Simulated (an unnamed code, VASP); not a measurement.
# Ti3C2O2: VASP beside the unnamed code

Wanted: the spread between two codes on one cell, functional and k mesh. The cell is taken from a series of runs on this material, whose earlier steps may have relaxed, scaled, displaced or heated it; both programs get it as it stands.

Calculated with the unnamed code; plane waves, with VASP 6.6.1 beside it; PBE.

**1. The structure**

The cell holds 133 atoms: 57 Ti, 38 C and 38 O. Its edges and angles: a = 13.251 Å, b = 13.251 Å, c = 28.520 Å, α = 90.0°, β = 90.0°, γ = 120.0°. It derives from Ti3C2O2 (Ti3C2O2 MXene). Vacuum lies along c.

**2. VASP: single point, PBE**

With cell and atoms fixed, the geometry can't cause a difference; cores, projectors, grids and the points listed under the comparison can.

Lines of VASP's logs that name or quote its potential files are left out.

Input file INCAR:

```
SYSTEM = Ti3C2O2
PREC = Accurate
ENCUT = 520
EDIFF = 1E-06
NELM = 120
ISMEAR = 0
SIGMA = 0.05
LREAL = Auto
ALGO = Normal
GGA = PE
NBANDS = 625
LASPH = .TRUE.
LORBIT = 11
LWAVE = .FALSE.
LCHARG = .FALSE.
ISIF = 2
GGA_COMPAT = .FALSE.
```

Input file POSCAR:

```
Ti3C2O2
1.0
   13.2511000000      0.0000000000      0.0000000000
   -6.6255500000     11.4757900000      0.0000000000
    0.0000000000      0.0000000000     28.5200000000
Ti C O
57 38 38
Direct
    0.0527500000      0.6316200000      0.3329900000
    0.1930300000      0.6492100000      0.4222000000
    0.1755500000      0.7718800000      0.2436600000
    0.1581200000      0.8947800000      0.3327400000
    0.2989400000      0.9127700000      0.4219300000
    0.2809000000      0.0352000000      0.2435200000
    0.0000000000      0.9999200000      0.3327200000
    0.1407800000      0.0176100000      0.4214900000
    0.1228200000      0.1404300000      0.2435300000
    0.1051700000      0.2632100000      0.3327900000
    0.2452600000      0.2806700000      0.4215500000
    0.2280100000      0.4035800000      0.2436300000
    0.2105700000      0.5265000000      0.3329100000
    0.3504200000      0.5439500000      0.4221400000
    0.3334300000      0.6667900000      0.2437100000
    0.3160300000      0.7896300000      0.3329600000
    0.4563300000      0.8072500000      0.4224600000
    0.4388400000      0.9299200000      0.2437400000
    0.2632600000      0.1580200000      0.3326400000
    0.4038600000      0.1761200000      0.4216600000
    0.3861000000      0.2984900000      0.2435600000
    0.3684200000      0.4213000000      0.3327900000
    0.5084300000      0.4389400000      0.4219400000
    0.4913500000      0.5616400000      0.2436400000
    0.4738000000      0.6843800000      0.3330500000
    0.6140000000      0.7017300000      0.4224300000
    0.5966600000      0.8247900000      0.2437700000
    0.5791000000      0.9474500000      0.3331200000
    0.7194000000      0.9647700000      0.4223900000
    0.7018200000      0.0878300000      0.2438200000
[... 97 atom lines left out ...]
    0.8956100000      0.7365800000      0.4536000000
    0.8948100000      0.7368500000      0.2121200000
    0.8420700000      0.1048300000      0.4535000000
    0.8421500000      0.1054400000      0.2121200000
    0.9468700000      0.3679600000      0.4536900000
    0.9472700000      0.3684600000      0.2121200000
```

Input file KPOINTS:

```
Automatic mesh
0
Gamma
3 3 1
0 0 0
```

Potentials, in the order of the species: Ti_sv, C and O (PBE family, release 64).

On the command line:

```bash
$ export OMP_NUM_THREADS=3
$ mpirun -np 1 vasp_std
```

Numbers of over 12 decimals in the logs are rounded to 6 here.

Output:

```text
[banner, memory and clock lines left out]
running    1 mpi-ranks, on    1 nodes
[...]
Offloading initialized ...    1 GPUs detected
[...]
LDA part: xc-table for (Slater+PW92), standard interpolation
 POSCAR, INCAR and KPOINTS ok, starting setup
[...]
entering main loop
       N       E                     dE             d eps       ncg     rms          rms(c)
DAV:   1     0.152669459106E+05    0.15267E+05   -0.53742E+05  7170   0.165E+03
DAV:   2     0.124871505345E+04   -0.14018E+05   -0.13628E+05  7315   0.520E+02
DAV:   3    -0.129135766978E+04   -0.25401E+04   -0.24967E+04  8791   0.213E+02
DAV:   4    -0.156125031378E+04   -0.26989E+03   -0.26942E+03  9132   0.643E+01
[...]
DAV:  35    -0.120976171567E+04   -0.11122E-05   -0.42231E-08  3796   0.338E-04    0.259E-04
DAV:  36    -0.120976171673E+04   -0.10548E-05   -0.51287E-08  3756   0.308E-04    0.210E-04
DAV:  37    -0.120976171740E+04   -0.67300E-06   -0.19004E-08  3716   0.218E-04
   1 F= -.12097617E+04 E0= -.12097468E+04  d E =-.299180E-01
```

Hardware: 1 × NVIDIA H100 80GB HBM3 (shared with other runs) with 1 MPI rank × 3 threads of AMD EPYC 7R13 (Zen 3), shared host.

OUTCAR, selected parts (step 2):

```text
  FREE ENERGIE OF THE ION-ELECTRON SYSTEM (eV)
  ---------------------------------------------------
  free  energy   TOTEN  =     -1209.7617173998 eV

  energy  without entropy=    -1209.7317993867  energy(sigma->0) =    -1209.74675839
```

**3. The unnamed code: single point, PBE**

The unnamed code runs on its default PAW (the set named soft_2) files.

The same cell, functional, mesh and smearing now go to the unnamed code, which takes its cutoff from its data sets.

Input file input.yaml:

```yaml
crystal:
  lattice:
    - [13.2511, 0.0, 0.0]
    - [-6.62555, 11.47579, 0.0]
    - [0.0, 0.0, 28.52]
  atoms:
    - { symbol: Ti, position: [0.05275, 0.63162, 0.33299] }
    - { symbol: C, position: [0.17573, 0.77198, 0.3764] }
    - { symbol: C, position: [0.19303, 0.6492, 0.28943] }
    - { symbol: Ti, position: [0.19303, 0.64921, 0.4222] }
    - { symbol: Ti, position: [0.17555, 0.77188, 0.24366] }
    - { symbol: O, position: [0.05298, 0.63152, 0.45375] }
    - { symbol: O, position: [0.05259, 0.63147, 0.21211] }
    - { symbol: Ti, position: [0.15812, 0.89478, 0.33274] }
    - { symbol: C, position: [0.28111, 0.03536, 0.37608] }
    - { symbol: C, position: [0.29844, 0.91236, 0.28937] }
    - { symbol: Ti, position: [0.29894, 0.91277, 0.42193] }
    - { symbol: Ti, position: [0.2809, 0.0352, 0.24352] }
    - { symbol: O, position: [0.15904, 0.89535, 0.45313] }
    - { symbol: O, position: [0.15798, 0.89482, 0.21207] }
    - { symbol: Ti, position: [0.0, 0.99992, 0.33272] }
    - { symbol: C, position: [0.12269, 0.14028, 0.37605] }
    - { symbol: C, position: [0.14048, 0.01765, 0.2893] }
    - { symbol: Ti, position: [0.14078, 0.01761, 0.42149] }
    - { symbol: Ti, position: [0.12282, 0.14043, 0.24353] }
    - { symbol: O, position: [0.0005, 0.99949, 0.45305] }
    - { symbol: O, position: [0.00012, 0.00011, 0.21202] }
    - { symbol: Ti, position: [0.10517, 0.26321, 0.33279] }
    - { symbol: C, position: [0.22776, 0.40357, 0.37626] }
    - { symbol: C, position: [0.24568, 0.28091, 0.28927] }
    - { symbol: Ti, position: [0.24526, 0.28067, 0.42155] }
    - { symbol: Ti, position: [0.22801, 0.40358, 0.24363] }
    - { symbol: O, position: [0.10442, 0.26245, 0.45304] }
    - { symbol: O, position: [0.10526, 0.26333, 0.21204] }
    - { symbol: Ti, position: [0.21057, 0.5265, 0.33291] }
    - { symbol: C, position: [0.33333, 0.66685, 0.37653] }
[... 97 atom lines left out ...]
    - { symbol: C, position: [0.0701, 0.50881, 0.37645] }
    - { symbol: C, position: [0.08768, 0.38603, 0.2894] }
    - { symbol: Ti, position: [0.08727, 0.38567, 0.422] }
    - { symbol: Ti, position: [0.07021, 0.50883, 0.24373] }
    - { symbol: O, position: [0.94687, 0.36796, 0.45369] }
    - { symbol: O, position: [0.94727, 0.36846, 0.21212] }
kpoints:
  mp_grid: { grid: [3, 3, 1] }
hamiltonian:
  xc: pbe
scf:
  occupations: { method: gaussian, width: 0.05 }
output:
  forces: true
```

On the command line:

```bash
$ dft run input.yaml --threads 5 --pin off --max-ram 81920MiB --backend cuda --events-out ev --progress --plain --runs-dir out
```

Output:

```text
Engine: dft, x86_64-unknown-linux-gnu
Pseudopotentials: kind: paw
Pseudopotential: Ti, paw, valence charge 12, recommended cutoff 420 eV (normal), Ti.paw
Pseudopotential: C, paw, valence charge 4, recommended cutoff 420 eV (normal), C.paw
Pseudopotential: O, paw, valence charge 6, recommended cutoff 420 eV (normal), O.paw
Functional definition: PBE
  parameter kappa = 0.804
  parameter beta = 0.066725
  exchange = pbe_x(kappa = kappa, mu = beta*pi^2/3)
  correlation = pbe_c(beta = beta)
GPU FFT provider: cuFFT
GPU libraries: cuBLAS 13.8.2, cuFFT 12.4.0, cuSOLVER 12.3.4
Crystal: 133 atoms, lattice volume = 4336.946 Å³
Basis set: ecut = 420 eV, 84779 PW (Γ), exchange–correlation on 180×180×384 points (8 copies of the dense FFT grid, shifted against one another)
Bands: 665, of which v1, the nominal top of the filled ones, is band 532 counted from 1 (531 counted from 0)
Symmetry: 1 space group operations
Space group: P1 (ITA 1), of the structure as read, at distance tolerance 1.6e-4 Å
k-points: 5 of 9 (time reversal used)
Non-local potential: Ti, projectors of the file, l = 0: 3, l = 1: 2, l = 2: 3, l = 3: 1
Non-local potential: C, projectors of the file, l = 0: 2, l = 1: 2, l = 2: 1
Non-local potential: O, projectors of the file, l = 0: 2, l = 1: 2, l = 2: 1
PAW form: soft (Blöchl's): semilocal exchange-correlation on the pseudo side does not see the compensation charge
PAW one-centre angular grid: Ti, 590 points (default); XC on 64 Gauss nodes
PAW one-centre angular grid: C, 110 points (default); XC on 64 Gauss nodes
PAW one-centre angular grid: O, 110 points (default); XC on 64 Gauss nodes
Initial density: superposition of atomic densities (neutral atoms: chi_scale 0, normalization atom), corrected by the library's trained network
Initial wavefunctions: pseudopotential atomic-orbital guess
GPU buffer pool allocated for 1555200 grid points (all kernels)
GPU transforms: local potential and band sums: pruned to the plane-wave sphere, on 90×90×192
Functional: x = pbe(κ = 0.804, μ = 0.219515), c = pbe(β = 0.066725)
SCF iter   1: F=—  HF=-173709.941386 eV  |F-HF|=—  |Δ(HF+E_count)|=         —  Δρ=5.03e-3  dr2=4.32e0  ethr=1.77e-3  ⟨swp⟩=6.0  Hψ=14145  notcnv=0  defer=179
preconditioner: auto → LDOS  [metal: Δε(μ)=0.044 eV  Ē_g=8.187 eV  σ=0.050 eV  W_gap=0.41  n_scr=732 (ndim 8)  ℏωp=13.9 eV  f_vac=0.667  D(μ)=22.90/eV (n_scr^D=68)  β→1.0]
SCF iter   2: F=—  HF=-173709.812964 eV  |F-HF|=—  |Δ(HF+E_count)|=   1.28e-1  Δρ=4.73e-3  dr2=2.93e0  ethr=4.06e-4  ⟨swp⟩=2.0  Hψ=4797  notcnv=0  defer=600
SCF iter   3: F=—  HF=-173709.524824 eV  |F-HF|=—  |Δ(HF+E_count)|=   2.88e-1  Δρ=1.21e-3  dr2=1.27e-1  ethr=2.76e-4  ⟨swp⟩=2.2  Hψ=3914  notcnv=0  defer=360
automatic band count: iteration 3 solves 617 bands in place of 665: the levels show a gap, and the empty bands left out lie too high to hold charge; the band table lists the bands solved (type scf.n_extra_bands for more)
SCF iter   4: F=—  HF=-173709.510902 eV  |F-HF|=—  |Δ(HF+E_count)|=   1.39e-2  Δρ=3.81e-4  dr2=6.73e-3  ethr=1.19e-5  ⟨swp⟩=4.6  Hψ=6974  notcnv=0  defer=597
automatic band count: iteration 4 solves 665 bands in place of 617: the levels no longer show a gap clear of their residuals, so the SCF keeps every band
SCF iter   5: F=—  HF=-173709.510088 eV  |F-HF|=—  |Δ(HF+E_count)|=   8.13e-4  Δρ=1.05e-4  dr2=5.28e-4  ethr=6.32e-7  ⟨swp⟩=3.0  Hψ=6378  notcnv=0  defer=597
SCF iter   6: F=—  HF=-173709.510200 eV  |F-HF|=—  |Δ(HF+E_count)|=   1.12e-4  Δρ=3.59e-5  dr2=7.00e-5  ethr=4.96e-8  ⟨swp⟩=2.0  Hψ=5104  notcnv=0  defer=597
SCF iter   7: F=—  HF=-173709.519122 eV  |F-HF|=—  |Δ(HF+E_count)|=   8.92e-3  Δρ=9.97e-6  dr2=3.40e-6  ethr=6.58e-9  ⟨swp⟩=4.0  Hψ=6437  notcnv=0  defer=597
SCF iter   8: F=—  HF=-173709.519130 eV  |F-HF|=—  |Δ(HF+E_count)|=   8.66e-6  Δρ=3.42e-6  dr2=3.99e-7  ethr=3.20e-10  ⟨swp⟩=2.0  Hψ=5104  notcnv=0  defer=597
SCF iter   9: F=-173709.519132 eV  HF=-173709.519131 eV  |F-HF|=9.19e-7  |Δ(HF+E_count)|=   1.18e-6  Δρ=1.05e-6  dr2=3.66e-8  ethr=9.40e-12  ⟨swp⟩=5.2  Hψ=11202  notcnv=0
SCF 1 converged in 9 iterations: F = -173709.519132 eV  dr2 = 3.66e-8
  greatest PAW one-centre occupation: 0.999 electrons in one spin orbital (limit 2), on the Ti atom at site 59 (counted from 0), in its partial waves of l = 0
SCF converged after 9 iterations
Free energy (F): -173709.519132 eV
Harris-Foulkes:  -173709.519131 eV  (|F-HF|=9.19e-7)
Internal energy: -173709.489573 eV  (E = F + TS)
E sigma→0 (E₀):  -173709.504353 eV
Entropy (-TS):   -0.029560 eV (-0.222 meV/atom)
Fermi energy:    0.054089 eV
--- Per-component energies (eV) ---
  E_band       = -21695.840876
  E_kinetic    = 25608.267269
  E_local      = -1671881.098368  (includes V_loc(G=0)·N_el)
  E_nonlocal   = 3090.246311
  E_hartree    = 822790.872395
  E_xc         = -10279.496965
  E_vxc        = -12918.463642  (∫ρ·V_xc dr)
  E_paw        = -69375.727284  (= ΣΔE_a)
  E_vpaw       = -11176.658116  (= ΣTr[D̂ρ^β])
  E_aug_tail   = 0.102533  (compensation charges beyond the density's cutoff)
  E_ewald      = 726337.344537
  E_smearing   = -0.029560  (= −TS)
  E_closure    = -0.000000  (closes the sum)
  Σ components = -173709.519132   (vs F -173709.519132, Δ=0.00e0)
--- Forces (eV/Å), atoms counted from 1 ---
  atom   1  Ti    -0.00347857    -0.00461734    -0.01954362
  atom   2  C      0.00097075     0.00827820     0.01884528
  atom   3  C      0.00698247     0.01141107    -0.04360729
  atom   4  Ti     0.00009181    -0.00559468     0.11071632
  atom   5  Ti    -0.00903755    -0.00650140    -0.16408260
  atom   6  O     -0.03394771     0.02187079     0.08756201
  atom   7  O      0.00383363     0.02155453    -0.05769999
  atom   8  Ti     0.00247151     0.00030972    -0.01121143
  atom   9  C     -0.00404994    -0.00078830     0.02430009
  atom  10  C      0.00101489     0.00234576    -0.04047929
  atom  11  Ti    -0.01086896     0.00188772     0.12625680
  atom  12  Ti     0.00225287     0.00010442    -0.15591019
  atom  13  O     -0.07103427    -0.01883201     0.18524269
  atom  14  O      0.00621273    -0.00181668    -0.07175199
  atom  15  Ti     0.00423660     0.00147146    -0.01138838
  atom  16  C      0.00543816    -0.00020121     0.01997801
  atom  17  C     -0.00674602    -0.01004012    -0.05262597
  atom  18  Ti    -0.00211300     0.00290448     0.18153192
  atom  19  Ti     0.00288233     0.00542998    -0.15917357
  atom  20  O     -0.04060931     0.04841889     0.19806125
  atom  21  O     -0.01179627    -0.00926386    -0.05892046
  atom  22  Ti    -0.00255799     0.00090317    -0.02313148
  atom  23  C      0.00505925     0.00876733     0.01296022
  atom  24  C     -0.00175034    -0.00476022    -0.04749754
[...]
atom 126  O      0.00273219    -0.01698216    -0.05900732
  atom 127  Ti    -0.00422784     0.00047387    -0.02534622
  atom 128  C      0.00000286     0.00287079     0.02400128
  atom 129  C      0.00318077     0.00721065    -0.04489577
  atom 130  Ti    -0.00597363    -0.00918259     0.13916824
  atom 131  Ti    -0.01443773    -0.00594952    -0.17333366
  atom 132  O      0.02943313     0.03814198     0.09589133
  atom 133  O      0.01413640     0.00194469    -0.05197210
  max |Σ_I F_I| component: 3.82e-5 eV/Å
```

Run time: 14 s. Hardware: 1 × NVIDIA H100 80GB HBM3 with 5 threads of AMD EPYC 7R13 (Zen 3), shared host; peak memory 3 GiB.

Reading the cycles: dr2 is the Hartree energy of the density residual (eV), the measure of convergence; HF is the Harris–Foulkes estimate of the energy, which meets the free energy F at convergence.

**4. Side by side**

Known differences besides the potentials themselves: the cutoff is 420 eV in the unnamed code and 520 eV in VASP (PREC = Accurate, projectors in real space). Total energies have different zeros and are not compared.

Forces on 10 of the 133 atoms, those with the largest forces and the largest differences (eV/Å; atoms numbered as in POSCAR):

```
atom         unnamed x, y, z            VASP x, y, z
Ti18   -0.014, 0.003, -0.165   -0.028, 0.005, -0.110
Ti57  -0.014, -0.006, -0.173  -0.013, -0.017, -0.119
 O98   -0.071, -0.019, 0.185   -0.072, -0.017, 0.236
O100    -0.041, 0.048, 0.198    -0.041, 0.050, 0.251
O102     0.055, 0.043, 0.200     0.055, 0.043, 0.251
O108    0.005, -0.030, 0.242    0.005, -0.028, 0.294
O109    0.000, 0.007, -0.065    0.000, 0.008, -0.120
O110    0.071, -0.007, 0.186    0.073, -0.011, 0.239
O116   -0.010, -0.077, 0.180   -0.013, -0.082, 0.234
O118    0.030, -0.075, 0.163    0.034, -0.075, 0.214
```

The forces differ by 20 meV/Å r.m.s., which is 31.8 % of the r.m.s. force of 0.064 eV/Å (both taken over all components). Where the cell holds vacuum, a pressure given here is an average over it and none of the material.

**5. Outcome**

| Quantity | Value |
| --- | --- |
| r.m.s. force difference (single point, PBE) | 20 meV/Å |

**Reading.** The r.m.s. force difference is 20 meV/Å (single point, PBE), beyond the 12 meV/Å picked in this series as the mark of a large difference. What causes the difference of the single point, PBE pair stays open here. Such differences can come from data sets, numerical settings and the points named under the comparisons, not from the functional's error against experiment.

[Lines on the potential files, build, host, timing and source positions are cut from VASP's logs without a mark.]

[Logs are printed without paths, hosts, clocks, repeated set-up lines and the standing remarks that a program may print on its own settings, such as how far it seeks lower states.]

[Hosts, paths, dates, database ids (printed as entryN), source tags and the programs' standing remarks are cut or masked in the printed files.]

[VASP runs that did not converge can be left out without a line of their own.]
